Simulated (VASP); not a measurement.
All values below come from PBE GGA + U (Dudarev), VASP's PBE PAW potentials (set 64) (plane waves; VASP).

VASP ran on this input.

POSCAR:
```
ZrCu
1
    3.2526600000     0.0000000000     0.0000000000
    0.0000000000     3.2526600000     0.0000000000
    0.0000000000     0.0000000000     3.2526600000
Zr Cu
1 1
Direct
  0.5000000000   0.5000000000   0.5000000000
  0.0000000000   0.0000000000   0.0000000000
```

File KPOINTS:
```
Automatic mesh
0
Gamma
10 10 10
0 0 0
```

### INCAR
```
ENCUT = 400   ! plane-wave cut-off (eV)
LCHARG = F
LDAUPRINT = 1
LDAUJ = 0 0
PREC = Accurate
LORBIT = 10
LREAL = F   ! projection in real space or not
LASPH = T   ! aspherical one-centre terms
NELM = 100
LDAUTYPE = 2
LDAUL = -1 2
ISMEAR = 1   ! Methfessel-Paxton
EDIFF = 1E-6   ! SCF stop (eV)
ISIF = 2
LDAU = T
ALGO = Normal   ! blocked Davidson
LWAVE = F
GGA = PE
LMAXMIX = 4
LDAUU = 0 3.0
SIGMA = 0.1
SYSTEM = ZrCu
```

POTCAR, in this order: Zr_sv Cu (PBE.64 set). Program: vasp_std.

Output of the run:

### OSZICAR
```
       N       E                     dE             d eps       ncg     rms          rms(c)
DAV:   1     0.164776582061E+03    0.16478E+03   -0.10447E+04  1735   0.166E+03
DAV:   2    -0.171572132834E+01   -0.16649E+03   -0.16352E+03  1878   0.372E+02
DAV:   3    -0.121469919085E+02   -0.10431E+02   -0.10259E+02  2969   0.903E+01
DAV:   4    -0.124779801765E+02   -0.33099E+00   -0.33064E+00  2027   0.127E+01
DAV:   5    -0.124980647848E+02   -0.20085E-01   -0.20083E-01  2761   0.288E+00    0.136E+01
DAV:   6    -0.120762416289E+02    0.42182E+00   -0.13201E+01  1688   0.902E+01    0.613E+00
DAV:   7    -0.113921260013E+02    0.68412E+00   -0.41148E+00  2121   0.470E+01    0.311E+00
DAV:   8    -0.113597591401E+02    0.32367E-01   -0.29515E-01  2620   0.770E+00    0.865E-01
DAV:   9    -0.113639599536E+02   -0.42008E-02   -0.11083E-01  2283   0.822E+00    0.616E-01
DAV:  10    -0.113566346323E+02    0.73253E-02   -0.41293E-02  2282   0.501E+00    0.571E-02
DAV:  11    -0.113566827844E+02   -0.48152E-04   -0.12596E-03  2575   0.609E-01    0.333E-02
DAV:  12    -0.113566847503E+02   -0.19659E-05   -0.51139E-05  2525   0.117E-01    0.997E-03
DAV:  13    -0.113566818932E+02    0.28571E-05   -0.72460E-06  2275   0.608E-02    0.309E-03
DAV:  14    -0.113566819927E+02   -0.99536E-07   -0.51199E-07   875   0.163E-02
   1 F= -.11356682E+02 E0= -.11356886E+02  d E =0.612257E-03
```

### OUTCAR
```
------------------------ aborting loop because EDIFF is reached ----------------------------------------
  FORCE on cell =-STRESS in cart. coord.  units (eV):
  Direction    XX          YY          ZZ          XY          YZ          ZX
  --------------------------------------------------------------------------------------
  Total        0.3196473      0.3196473      0.3196473     -0.0000000      0.0000000     -0.0000000
  in kB       14.8821468     14.8821468     14.8821468     -0.0000000      0.0000000     -0.0000000
  external PRESSURE =      14.8821468 kB  Pullay stress =       0.0000000 kB
  volume of cell :       34.41
      direct lattice vectors                 reciprocal lattice vectors
     3.252660000  0.000000000  0.000000000     0.307440679  0.000000000  0.000000000
     0.000000000  3.252660000  0.000000000     0.000000000  0.307440679  0.000000000
     0.000000000  0.000000000  3.252660000     0.000000000  0.000000000  0.307440679
 POSITION                                       TOTAL-FORCE (eV/Angst)
 -----------------------------------------------------------------------------------
      1.62633      1.62633      1.62633         0.000000      0.000000      0.000000
      0.00000      0.00000      0.00000         0.000000      0.000000      0.000000
 -----------------------------------------------------------------------------------
    total drift:                                0.000000      0.000000     -0.000000
  FREE ENERGIE OF THE ION-ELECTRON SYSTEM (eV)
  ---------------------------------------------------
  free  energy   TOTEN  =       -11.3566819927 eV

  energy  without entropy=      -11.3572942495  energy(sigma->0) =      -11.35688608

 total charge

# of ion       s       p       d       tot
------------------------------------------
    1        2.211   5.968   1.608   9.787
    2        0.537   0.357   9.217  10.111
--------------------------------------------------
tot          2.748   6.325  10.825  19.897
```
(Selected blocks of OUTCAR.)

The structure comes from a computed database's ZrCu entry (Pm-3m); how it stands against other phases isn't given here. The cell was not relaxed at this level. The run is one of a series of settings (LDAU = .TRUE., LDAUJ = 0 0, LDAUL = -1 2, LDAUTYPE = 2, LDAUU = 0 3.0 against the base run), some of them coarse on purpose. The electron count is odd and the run is not spin-polarised, which forces a metal.
